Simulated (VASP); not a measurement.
VASP runs on Pd (fcc) share one base input (PBE GGA, plane waves, VASP's PBE PAW potentials (set 64)) and change the settings named in each case.

File POSCAR:
```
Pd
1.0
  0.0000000000   1.9509360000   1.9695580000
  1.9617100000   0.0000000000   1.9695580000
  1.9617100000   1.9509360000   0.0000000000
Pd
1
Cartesian
  0.0000000000   0.0000000000   0.0000000000
```

KPOINTS:
```
Automatic mesh
0
Gamma
14 14 14
0 0 0
```

**INCAR**
```
ISMEAR=1
ALGO=Normal
PREC=Accurate
LREAL=.False.
LWAVE=.False.
NELM=100
LCHARG=.False.
LMAXMIX=4
ISIF=2   ! forces and stress, cell fixed
SYSTEM=Pd
LASPH=.True.   ! aspherical one-centre terms
EDIFF=1E-6   ! SCF stop (eV)
SIGMA=0.1   ! width (eV)
GGA=PE   ! PBE
ENCUT=400
```

POTCAR, in this order: Pd (PBE.64 set). Program: vasp_std.

| change | E(σ→0) (eV/atom) | pressure (GPa) | electronic steps |
|---|---|---|---|
| base run | -5.2035 | 2.29 | 11 |
| EDIFF = 1E-2 | -5.2071 | 7.89 | 7 |
| EDIFF = 1E-3 | -5.2035 | 2.23 | 9 |
| EDIFF = 1E-4 | -5.2035 | 2.24 | 9 |
| EDIFF = 1E-5 | -5.2035 | 2.23 | 9 |
| EDIFF = 1E-8 | -5.2035 | 2.30 | 13 |

Left out are runs that ran out of time, are held back, or changed the cell or the kind of run, fixed moments of cells without a moment, rows past the twelfth, gaps on odd meshes, pressures of charged cells and columns that move by less than the noise.

The compound is Pd in the fcc structure. The cell was not relaxed at this level, it is distorted from the ideal structure.
